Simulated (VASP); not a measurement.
Input:

```
Cr
1.0
    2.88000     0.00000     0.00000
    0.00000     2.88000     0.00000
    0.00000     0.00000     2.88000
Cr
2
Cartesian
  0.00000   0.00000   0.00000
  1.44000   1.44000   1.44000
```
Starting moments (μB, in the order of the record's atoms Cr Cr): 1.5 1.5.

The numbers are results of r2SCAN meta-GGA, VASP's PBE PAW potentials (set 64) (plane waves; VASP 6.6.1), not measurements. Numerical set-up: 400 eV cut-off, 11×11×11 Γ-centred mesh, first-order Methfessel-Paxton smearing of 0.10 eV, potentials Cr_pv.

Energy and stress use the plane-wave basis of the starting cell. The moments were started parallel, and other spin orders were not tried in this run.

Problem. The ions, cell shape and volume are relaxed. What does this cell relax into?

Solution. 
```
Cr
1.0
    2.82690     0.00000     0.00000
    0.00000     2.82690     0.00000
    0.00000     0.00000     2.82690
Cr
2
Direct
  0.00000   0.00000   0.00000
  0.50000   0.50000   0.50000
```
Space group Im-3m (229), at a tolerance of 0.03 Å. The cell ends with 0.00 μB, on the sites 0.00 0.00 μB.

Problem. How do energy and volume change from the first to the last step?

Solution. The energy (σ→0) changes by -30.2 meV/atom and the volume by -5.4 %, in 4 ionic steps.

The crystal is bcc Cr, and this run relaxes it in a non-magnetic state, since the parallel starting moments vanish. Real Cr orders antiferromagnetically at low temperature, and the cell and energy of that order can differ from these. Symmetry was kept, so distortions that lower it aren't found.
